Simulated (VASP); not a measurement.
Calculation: PBE GGA, VASP's PBE PAW potentials (set 64) (plane waves; VASP).

The input files of a VASP run:

### POSCAR
```
Pb32C
1
   10.0395481808    -0.0000000000    -0.0000000000
   -0.0000000000    10.0395481808     0.0000000000
    0.0000000000     0.0000000000    10.0395481808
Pb C
32 1
Direct
  0.5003080000   0.0012620000  -0.0012670000
  0.7500660000   0.2523810000   0.0024020000
  0.7477310000  -0.0017740000   0.2472820000
 -0.0003590000  -0.0028490000  -0.0002620000
  0.2509040000   0.2486570000   0.0010680000
  0.5005510000   0.4971150000   0.0003570000
  0.7485410000   0.7494850000  -0.0013120000
  0.2511710000  -0.0003610000   0.2479200000
  0.5002710000   0.2516990000   0.2488260000
  0.7483150000   0.4993210000   0.2526450000
  0.5028850000   0.0010450000   0.5024410000
  0.7520950000   0.2492610000   0.4975290000
  0.7509300000   0.0003510000   0.7491610000
 -0.0016660000   0.4994330000  -0.0001880000
  0.2486010000   0.7487380000  -0.0002560000
  0.0021850000   0.2505230000   0.2486880000
  0.2486540000   0.4997250000   0.2482150000
  0.4981900000   0.7500850000   0.2474980000
 -0.0000990000  -0.0008350000   0.5012590000
  0.2514950000   0.2511580000   0.5011470000
  0.4992340000   0.5010190000   0.4990290000
  0.7504410000   0.7489440000   0.4996680000
  0.2473430000  -0.0015600000   0.7528580000
  0.4983670000   0.2511600000   0.7509120000
  0.7513570000   0.4998490000   0.7505860000
 -0.0026240000   0.7474090000   0.2481760000
 -0.0021100000   0.4975760000   0.4977530000
  0.2503230000   0.7481080000   0.5027400000
  0.0011010000   0.2502490000   0.7512560000
  0.2485690000   0.5025860000   0.7520560000
  0.5013720000   0.7498800000   0.7520730000
  0.0014830000   0.7509720000   0.7525090000
  0.5008100000   0.2491880000   0.5003200000
```

INCAR:
```
PREC  =  Normal
NSW  =  60   ! most ionic steps
LCHARG  =  .FALSE.
EDIFFG  =  -0.03   ! ionic stop
ENCUT  =  400   ! plane-wave cut-off (eV)
SYSTEM  =  Pb32C
NELM  =  100
ISMEAR  =  1
LREAL  =  Auto   ! projection in real space or not
LASPH  =  .TRUE.
IBRION  =  2
NELMIN  =  4
ALGO  =  Fast
GGA  =  PE
ISIF  =  2
LMAXMIX  =  4   ! l cut-off of mixed one-centre charges
SIGMA  =  0.1
LWAVE  =  .FALSE.
EDIFF  =  1E-5
ISYM  =  0
```

**KPOINTS**
```
Automatic mesh
0
Monkhorst-Pack
2 2 2
0 0 0
```

POTCAR, in this order: Pb C (PBE.64 set). Program: vasp_std.

The run wrote:

OUTCAR:
```
 ion  position               nearest neighbor table
   1  0.500  0.001  0.999-   3 3.52   5 3.53  24 3.53  31 3.54   8 3.54  23 3.54  18 3.55   7 3.55
                            13 3.55   9 3.55   2 3.56  15 3.58
   2  0.750  0.252  0.002-   6 3.51  14 3.52   9 3.52  10 3.53  16 3.54   3 3.54  25 3.54   1 3.56
                            29 3.57  24 3.57   4 3.58  13 3.59
   3  0.748  0.998  0.247-   1 3.52   7 3.53  18 3.53   2 3.54   4 3.55  11 3.55  26 3.55   9 3.56
                            12 3.56  22 3.56  19 3.59  16 3.60
   4  1.000  0.997  1.000-  32 3.50  23 3.51  15 3.53  26 3.54   7 3.54  13 3.54   3 3.55   8 3.55
                            29 3.56  16 3.57   5 3.57   2 3.58
   5  0.251  0.249  0.001-   8 3.52  16 3.52   1 3.53   9 3.53  24 3.53   6 3.54  17 3.54  23 3.54
                            29 3.55   4 3.57  30 3.57  14 3.57
   6  0.501  0.497  0.000-   9 3.51   2 3.51  24 3.52   5 3.54  17 3.55  10 3.55  18 3.55  30 3.55
                             7 3.55  25 3.55  31 3.56  15 3.57
   7  0.749  0.749  0.999-  31 3.51   3 3.53  25 3.53  26 3.54   4 3.54  18 3.54  32 3.54  14 3.55
                             1 3.55   6 3.55  13 3.55  10 3.58
   8  0.251  1.000  0.248-   5 3.52  18 3.53   1 3.54  15 3.54   4 3.55  16 3.55   9 3.56  19 3.58
                            20 3.58  26 3.59  11 3.59  28 3.59
   9  0.500  0.252  0.249-  33 2.53   6 3.51  10 3.52   2 3.52   5 3.53  21 3.55  17 3.55   1 3.55
                            12 3.55   3 3.56  20 3.56   8 3.56  11 3.58
  10  0.748  0.499  0.253-  27 3.51  12 3.51  21 3.52   9 3.52  22 3.53  26 3.53   2 3.53   6 3.55
                            18 3.56  16 3.57  14 3.57   7 3.58
  11  0.503  0.001  0.502-  33 2.49  13 3.51  12 3.53  24 3.54  22 3.55   3 3.55  31 3.56  20 3.56
                             9 3.58  28 3.59  18 3.59  23 3.59   8 3.59
  12  0.752  0.249  0.498-  33 2.52  27 3.51  10 3.51  11 3.53  19 3.53  16 3.54   9 3.55  13 3.55
                             3 3.56  29 3.57  25 3.58  21 3.58  24 3.60
  13  0.751  0.000  0.749-  11 3.51  19 3.53   4 3.54  32 3.55  31 3.55  29 3.55   1 3.55   7 3.55
                            12 3.55  22 3.56  24 3.57   2 3.59
  14  0.998  0.499  1.000-   2 3.52  25 3.52  26 3.52  29 3.53  16 3.53  30 3.54  17 3.54  32 3.54
                            15 3.55   7 3.55  10 3.57   5 3.57
  15  0.249  0.749  1.000-  30 3.51  32 3.51  23 3.53  18 3.53   4 3.53  17 3.53   8 3.54  14 3.55
                            26 3.55  31 3.55   6 3.57   1 3.58
  16  0.002  0.251  0.249-  17 3.52  27 3.52   5 3.52  14 3.53   2 3.54  12 3.54   8 3.55  20 3.56
                             4 3.57  10 3.57  19 3.58   3 3.60
  17  0.249  0.500  0.248-  16 3.52  15 3.53   5 3.54  14 3.54  26 3.54   9 3.55   6 3.55  18 3.55
                            27 3.55  21 3.56  20 3.56  28 3.57
  18  0.498  0.750  0.247-   8 3.53  15 3.53   3 3.53   7 3.54  17 3.55   1 3.55   6 3.55  21 3.55
                            10 3.56  28 3.57  22 3.58  11 3.59
  19  1.000  0.999  0.501-  13 3.53  12 3.53  23 3.54  32 3.55  22 3.55  29 3.56  28 3.56  20 3.57
                            16 3.58   8 3.58  26 3.58   3 3.59
  20  0.251  0.251  0.501-  33 2.50  24 3.53  21 3.53  27 3.55  29 3.55   9 3.56  11 3.56  17 3.56
                            16 3.56  30 3.57  19 3.57  23 3.58   8 3.58
  21  0.499  0.501  0.499-  33 2.53  10 3.52  28 3.52  20 3.53  22 3.54   9 3.55  18 3.55  17 3.56
                            24 3.56  31 3.56  25 3.58  30 3.58  12 3.58
  22  0.750  0.749  0.500-  10 3.53  26 3.54  27 3.54  21 3.54  19 3.55  11 3.55  25 3.55  13 3.56
                            31 3.56   3 3.56  32 3.58  18 3.58
  23  0.247  0.998  0.753-  32 3.50   4 3.51  15 3.53  29 3.54   5 3.54   1 3.54  19 3.54  28 3.55
                            31 3.57  24 3.58  20 3.58  11 3.59
  24  0.498  0.251  0.751-  33 2.52   6 3.52  20 3.53   5 3.53   1 3.53  11 3.54  30 3.56  25 3.56
                            21 3.56   2 3.57  13 3.57  23 3.58  12 3.60
  25  0.751  0.500  0.751-  14 3.52   7 3.53   2 3.54  29 3.54  27 3.55  22 3.55  31 3.55   6 3.55
                            32 3.56  24 3.56  12 3.58  21 3.58
  26  0.997  0.747  0.248-  14 3.52  10 3.53   4 3.54   7 3.54  22 3.54  17 3.54  27 3.55  15 3.55
                             3 3.55  19 3.58   8 3.59  28 3.60
  27  0.998  0.498  0.498-  12 3.51  10 3.51  16 3.52  22 3.54  26 3.55  25 3.55  20 3.55  17 3.55
                            29 3.56  28 3.57  30 3.59  32 3.61
  28  0.250  0.748  0.503-  30 3.51  21 3.52  32 3.54  31 3.55  23 3.55  19 3.56  17 3.57  27 3.57
                            18 3.57  11 3.59   8 3.59  26 3.60
  29  0.001  0.250  0.751-  14 3.53  23 3.54  25 3.54   5 3.55  30 3.55  13 3.55  20 3.55  27 3.56
                            19 3.56   4 3.56   2 3.57  12 3.57
  30  0.249  0.503  0.752-  15 3.51  28 3.51  32 3.52  14 3.54  29 3.55  31 3.55   6 3.55  24 3.56
                            20 3.57   5 3.57  21 3.58  27 3.59
  31  0.501  0.750  0.752-   7 3.51   1 3.54  25 3.55  13 3.55  30 3.55  28 3.55  15 3.55  11 3.56
                             6 3.56  22 3.56  21 3.56  23 3.57
  32  0.001  0.751  0.753-  23 3.50   4 3.50  15 3.51  30 3.52  28 3.54  14 3.54   7 3.54  19 3.55
                            13 3.55  25 3.56  22 3.58  27 3.61
  33  0.501  0.249  0.500-  11 2.49  20 2.50  24 2.52  12 2.52   9 2.53  21 2.53
 Subroutine IBZKPT returns following result:
 Found      4 irreducible k-points:

 Following reciprocal coordinates:
            Coordinates               Weight
  0.250000  0.250000  0.250000      2.000000
 -0.250000  0.250000  0.250000      2.000000
 -0.250000 -0.250000  0.250000      2.000000
  0.250000 -0.250000  0.250000      2.000000
...
```

### OSZICAR
```
...
DAV:   1    -0.118568289555E+03   -0.35814E-01   -0.43774E-01   768   0.162E+00    0.577E-01
RMM:   2    -0.118571873709E+03   -0.35842E-02   -0.40208E-02   671   0.462E-01    0.181E-01
RMM:   3    -0.118572459363E+03   -0.58565E-03   -0.64708E-03   742   0.170E-01    0.931E-02
RMM:   4    -0.118572522052E+03   -0.62688E-04   -0.88327E-04   764   0.636E-02    0.506E-02
RMM:   5    -0.118572525099E+03   -0.30472E-05   -0.16726E-04   717   0.291E-02    0.164E-02
RMM:   6    -0.118572529004E+03   -0.39051E-05   -0.43963E-05   512   0.140E-02
   2 F= -.11857253E+03 E0= -.11856114E+03  d E =-.400557E-01
       N       E                     dE             d eps       ncg     rms          rms(c)
DAV:   1    -0.118608799644E+03   -0.36275E-01   -0.39269E+00   670   0.485E+00    0.168E+00
RMM:   2    -0.118640247576E+03   -0.31448E-01   -0.35205E-01   668   0.138E+00    0.515E-01
RMM:   3    -0.118645511520E+03   -0.52639E-02   -0.56591E-02   735   0.506E-01    0.273E-01
RMM:   4    -0.118646081550E+03   -0.57003E-03   -0.77712E-03   762   0.189E-01    0.153E-01
RMM:   5    -0.118646110240E+03   -0.28690E-04   -0.14525E-03   740   0.865E-02    0.446E-02
RMM:   6    -0.118646149528E+03   -0.39288E-04   -0.44378E-04   787   0.416E-02    0.337E-02
RMM:   7    -0.118646151858E+03   -0.23296E-05   -0.79605E-05   603   0.189E-02
   3 F= -.11864615E+03 E0= -.11863374E+03  d E =-.113679E+00
       N       E                     dE             d eps       ncg     rms          rms(c)
DAV:   1    -0.118457429978E+03    0.18872E+00   -0.15643E+01   664   0.968E+00    0.341E+00
RMM:   2    -0.118581695691E+03   -0.12427E+00   -0.13982E+00   669   0.276E+00    0.101E+00
RMM:   3    -0.118602662571E+03   -0.20967E-01   -0.22407E-01   735   0.101E+00    0.552E-01
RMM:   4    -0.118604836771E+03   -0.21742E-02   -0.30461E-02   752   0.374E-01    0.314E-01
RMM:   5    -0.118604966766E+03   -0.12999E-03   -0.56850E-03   738   0.176E-01    0.857E-02
RMM:   6    -0.118605119337E+03   -0.15257E-03   -0.18398E-03   799   0.850E-02    0.728E-02
RMM:   7    -0.118605119664E+03   -0.32667E-06   -0.25891E-04   717   0.371E-02    0.383E-02
RMM:   8    -0.118605124627E+03   -0.49636E-05   -0.10515E-04   631   0.200E-02    0.103E-02
RMM:   9    -0.118605125033E+03   -0.40550E-06   -0.17391E-05   432   0.960E-03
   4 F= -.11860513E+03 E0= -.11859123E+03  d E =-.726517E-01
       N       E                     dE             d eps       ncg     rms          rms(c)
DAV:   1    -0.118593113546E+03    0.12011E-01   -0.69020E+00   664   0.644E+00    0.226E+00
RMM:   2    -0.118647724427E+03   -0.54611E-01   -0.61617E-01   666   0.182E+00    0.681E-01
RMM:   3    -0.118656821136E+03   -0.90967E-02   -0.98551E-02   733   0.673E-01    0.337E-01
RMM:   4    -0.118657773547E+03   -0.95241E-03   -0.13416E-02   752   0.249E-01    0.190E-01
RMM:   5    -0.118657820519E+03   -0.46972E-04   -0.24185E-03   740   0.114E-01    0.529E-02
RMM:   6    -0.118657895698E+03   -0.75179E-04   -0.82093E-04   810   0.556E-02    0.494E-02
RMM:   7    -0.118657905125E+03   -0.94274E-05   -0.11396E-04   648   0.218E-02    0.309E-02
RMM:   8    -0.118657904603E+03    0.52272E-06   -0.32407E-05   482   0.121E-02
   5 F= -.11865790E+03 E0= -.11864491E+03  d E =-.125431E+00
       N       E                     dE             d eps       ncg     rms          rms(c)
DAV:   1    -0.118681621227E+03   -0.23716E-01   -0.10001E+00   752   0.236E+00    0.904E-01
RMM:   2    -0.118689380573E+03   -0.77593E-02   -0.91518E-02   664   0.685E-01    0.309E-01
RMM:   3    -0.118690488019E+03   -0.11074E-02   -0.13501E-02   724   0.253E-01    0.120E-01
RMM:   4    -0.118690631425E+03   -0.14341E-03   -0.20417E-03   761   0.969E-02    0.599E-02
RMM:   5    -0.118690656179E+03   -0.24753E-04   -0.38760E-04   757   0.443E-02    0.293E-02
RMM:   6    -0.118690665592E+03   -0.94135E-05   -0.10104E-04   671   0.206E-02    0.212E-02
RMM:   7    -0.118690666924E+03   -0.13322E-05   -0.18178E-05   433   0.939E-03
   6 F= -.11869067E+03 E0= -.11867800E+03  d E =-.327623E-01
       N       E                     dE             d eps       ncg     rms          rms(c)
DAV:   1    -0.118668631629E+03    0.22034E-01   -0.89227E+00   680   0.708E+00    0.284E+00
RMM:   2    -0.118739508183E+03   -0.70877E-01   -0.82037E-01   664   0.207E+00    0.922E-01
RMM:   3    -0.118749592717E+03   -0.10085E-01   -0.12312E-01   716   0.767E-01    0.387E-01
RMM:   4    -0.118750686764E+03   -0.10940E-02   -0.18125E-02   730   0.295E-01    0.189E-01
RMM:   5    -0.118750886267E+03   -0.19950E-03   -0.35810E-03   743   0.136E-01    0.981E-02
RMM:   6    -0.118750966564E+03   -0.80298E-04   -0.91162E-04   767   0.622E-02    0.618E-02
RMM:   7    -0.118750976880E+03   -0.10315E-04   -0.19275E-04   695   0.304E-02    0.144E-02
RMM:   8    -0.118750981070E+03   -0.41898E-05   -0.57661E-05   525   0.154E-02
   7 F= -.11875098E+03 E0= -.11874696E+03  d E =-.930765E-01
       N       E                     dE             d eps       ncg     rms          rms(c)
DAV:   1    -0.118749949280E+03    0.10276E-02   -0.11559E-01   752   0.803E-01    0.308E-01
RMM:   2    -0.118750924228E+03   -0.97495E-03   -0.11022E-02   664   0.237E-01    0.103E-01
RMM:   3    -0.118751072267E+03   -0.14804E-03   -0.17365E-03   723   0.891E-02    0.490E-02
RMM:   4    -0.118751090341E+03   -0.18074E-04   -0.25516E-04   730   0.343E-02    0.232E-02
RMM:   5    -0.118751094034E+03   -0.36930E-05   -0.47903E-05   513   0.158E-02
   8 F= -.11875109E+03 E0= -.11874772E+03  d E =-.931894E-01
       N       E                     dE             d eps       ncg     rms          rms(c)
DAV:   1    -0.118751045709E+03    0.44632E-04   -0.26251E-02   752   0.383E-01    0.146E-01
RMM:   2    -0.118751252427E+03   -0.20672E-03   -0.24012E-03   664   0.112E-01    0.511E-02
RMM:   3    -0.118751279541E+03   -0.27114E-04   -0.35682E-04   720   0.414E-02    0.237E-02
RMM:   4    -0.118751280842E+03   -0.13004E-05   -0.46026E-05   505   0.156E-02
   9 F= -.11875128E+03 E0= -.11874764E+03  d E =-.933762E-01
       N       E                     dE             d eps       ncg     rms          rms(c)
DAV:   1    -0.118756048890E+03   -0.47693E-02   -0.63943E-01   670   0.194E+00    0.662E-01
RMM:   2    -0.118760889186E+03   -0.48403E-02   -0.54745E-02   664   0.536E-01    0.226E-01
RMM:   3    -0.118761712019E+03   -0.82283E-03   -0.87422E-03   726   0.201E-01    0.101E-01
RMM:   4    -0.118761781452E+03   -0.69433E-04   -0.10891E-03   735   0.753E-02    0.426E-02
RMM:   5    -0.118761795489E+03   -0.14037E-04   -0.21080E-04   740   0.333E-02    0.218E-02
RMM:   6    -0.118761799668E+03   -0.41798E-05   -0.47480E-05   499   0.154E-02
  10 F= -.11876180E+03 E0= -.11875822E+03  d E =-.105188E-01
       N       E                     dE             d eps       ncg     rms          rms(c)
DAV:   1    -0.118762039759E+03   -0.24427E-03   -0.53033E-02   752   0.560E-01    0.190E-01
RMM:   2    -0.118762450070E+03   -0.41031E-03   -0.46267E-03   665   0.155E-01    0.641E-02
RMM:   3    -0.118762523639E+03   -0.73570E-04   -0.76486E-04   729   0.586E-02    0.298E-02
RMM:   4    -0.118762531184E+03   -0.75442E-05   -0.94767E-05   643   0.222E-02
  11 F= -.11876253E+03 E0= -.11875857E+03  d E =-.112503E-01
       N       E                     dE             d eps       ncg     rms          rms(c)
DAV:   1    -0.118765077126E+03   -0.25535E-02   -0.22039E-01   670   0.111E+00    0.351E-01
RMM:   2    -0.118766619658E+03   -0.15425E-02   -0.17497E-02   664   0.311E-01    0.119E-01
RMM:   3    -0.118766889492E+03   -0.26983E-03   -0.30723E-03   730   0.117E-01    0.722E-02
RMM:   4    -0.118766922614E+03   -0.33122E-04   -0.44409E-04   763   0.442E-02    0.400E-02
RMM:   5    -0.118766923713E+03   -0.10987E-05   -0.76992E-05   551   0.192E-02
  12 F= -.11876692E+03 E0= -.11876272E+03  d E =-.439253E-02
```

**OUTCAR**
```
------------------------ aborting loop because EDIFF is reached ----------------------------------------
  FORCE on cell =-STRESS in cart. coord.  units (eV):
  Direction    XX          YY          ZZ          XY          YZ          ZX
  --------------------------------------------------------------------------------------
  Total        8.0511635      7.7695590      8.1435088     -0.0112944      0.0066594      0.0175312
  in kB       12.7475500     12.3016805     12.8937619     -0.0178827      0.0105440      0.0277575
  external PRESSURE =      12.6476641 kB  Pullay stress =       0.0000000 kB
  volume of cell :     1011.91
      direct lattice vectors                 reciprocal lattice vectors
    10.039548181  0.000000000  0.000000000     0.099606076  0.000000000  0.000000000
     0.000000000 10.039548181  0.000000000     0.000000000  0.099606076  0.000000000
     0.000000000  0.000000000 10.039548181     0.000000000  0.000000000  0.099606076
 POSITION                                       TOTAL-FORCE (eV/Angst)
 -----------------------------------------------------------------------------------
      5.01183      9.94584     10.03864        -0.016475     -0.008810     -0.001555
      7.62053      2.50885      0.00502         0.000504      0.002589     -0.000472
      7.59273      9.96481      2.43877        -0.009164      0.009628      0.018666
      0.00034      0.06078      0.00203        -0.002326     -0.022227      0.000605
      2.41718      2.50756     10.03802         0.008996      0.000540      0.001606
      5.00834      5.11488      0.00411         0.000311      0.002144      0.000281
      7.45519      7.52800     10.03757         0.026851      0.004107      0.000954
      2.44228      9.96409      2.44572         0.020348      0.013094      0.011296
      5.01981      2.50178      2.52176        -0.000515      0.010537      0.002449
      7.59701      5.08798      2.44110        -0.008192     -0.011927      0.014413
      5.01801      0.00579      5.02402         0.014294     -0.009197     -0.017628
      7.52659      2.50440      5.01854        -0.011649     -0.001210      0.000806
      7.60339      9.97697      7.60160        -0.007560      0.013337     -0.011657
     10.03649      4.95213      0.00520        -0.003248      0.014243     -0.006077
      2.56468      7.52916     10.03771        -0.026945     -0.001097      0.004330
     10.03837      2.49955      2.41662         0.001959      0.007998      0.004281
      2.43814      5.08329      2.44315         0.007798     -0.019656      0.000606
      5.01052      7.52724      2.41554        -0.008550      0.003562      0.005039
      0.00040      9.94095      5.01230        -0.001297     -0.008457     -0.005988
      2.52548      2.50409      5.02036         0.007179     -0.000004     -0.000246
      5.02023      5.01095      5.02105         0.002135      0.012863     -0.003225
      7.61950      7.52724      5.02115        -0.000057     -0.001123      0.006373
      2.44592      9.96655      7.59455         0.003979      0.009212     -0.008536
      5.02439      2.50839      7.52147        -0.002392      0.006187      0.003696
      7.59967      5.08019      7.59884        -0.009298     -0.008623     -0.002087
     10.03489      7.52218      2.57668         0.001633      0.008418     -0.021484
      0.00439      5.10896      5.02218         0.000866      0.001351      0.000645
      2.41522      7.52452      5.02480         0.010965     -0.001712      0.001809
      0.00360      2.50719      7.62465        -0.000211      0.002136     -0.001579
      2.44152      5.08429      7.60193         0.001228     -0.016602     -0.009324
      5.01599      7.53059      7.62567         0.000723     -0.005930     -0.003555
     10.03736      7.52881      7.46103        -0.004935      0.004259      0.019328
      5.02679      2.51136      5.02178         0.003043     -0.009632     -0.003774
 -----------------------------------------------------------------------------------
    total drift:                               -0.021637     -0.034673      0.005435
  FREE ENERGIE OF THE ION-ELECTRON SYSTEM (eV)
  ---------------------------------------------------
  free  energy   TOTEN  =      -118.7669237125 eV

  energy  without entropy=     -118.7543274938  energy(sigma->0) =     -118.76272497

 reached required accuracy - stopping structural energy minimisation
```
(Selected blocks of OUTCAR.)

**CONTCAR**
```
Pb32C
   1.00000000000000
    10.0395481808000007    0.0000000000000000    0.0000000000000000
     0.0000000000000000   10.0395481808000007    0.0000000000000000
     0.0000000000000000    0.0000000000000000   10.0395481808000007
  Pb              C
    32     1
Direct
     0.4992084127343969    0.9906658069436094    0.9999094458216741
     0.7590506636136530    0.2498969802082158    0.0005005126075403
     0.7562819396898870    0.9925559720481849    0.2429168081835346
     0.0000341677478569    0.0060538466827347    0.0002020637585300
     0.2407661081138708    0.2497677945392611    0.9998482437812506
     0.4988611341705940    0.5094731580691831    0.0004090914931174
     0.7425817430859741    0.7498342880218353    0.9998025561027922
     0.2432659573467637    0.9924837088506444    0.2436088475105408
     0.5000033121654751    0.2491929026534172    0.2511829820605062
     0.7567088317352990    0.5067941071692996    0.2431481953280915
     0.4998238689359387    0.0005764336885990    0.5004225224361500
     0.7496941080384456    0.2494536577650290    0.4998773359323652
     0.7573434876077523    0.9937667014063059    0.7571651079585271
     0.9996951477310216    0.4932623073243907    0.0005180652528473
     0.2554578691112047    0.7499501153027581    0.9998170648049236
     0.9998828696899681    0.2489703216034552    0.2407102161358759
     0.2428535760990128    0.5063265549116258    0.2433521547925403
     0.4990777909534395    0.7497592187299454    0.2406023743209307
     0.0000399527065373    0.9901791394602176    0.4992552242569963
     0.2515526631962062    0.2494220914567239    0.5000585966855534
     0.5000454835722952    0.4991207558961830    0.5001273719251456
     0.7589480655057022    0.7497589090872756    0.5001365511920465
     0.2436285378697743    0.9927291364907475    0.7564629892837388
     0.5004596428032951    0.2498510573801753    0.7491837638383068
     0.7569728404990618    0.5060174309834982    0.7568905026053317
     0.9995356779321232    0.7492550288723717    0.2566534551352573
     0.0004371367301986    0.5088839469626033    0.5002396821592781
     0.2405709736099327    0.7494878734012499    0.5005004763122949
     0.0003583132337316    0.2497309599001495    0.7594611590915876
     0.2431899268966225    0.5064263374463551    0.7571980848377489
     0.4996234202186473    0.7500920682972703    0.7595633546586301
     0.9997822039618329    0.7499150342412714    0.7431640740786292
     0.5006991726934842    0.2501463542054093    0.5002001256577340
```

At this cut-off the stress carries a Pulay error, which pulls relaxed volumes low.

The cell is a supercell with a defect, built from Pb (fcc): C in an octahedral interstitial site, relaxed at fixed cell as one end point of a hop between such sites. The run is not spin-polarised, so no state with unpaired spins was tried.
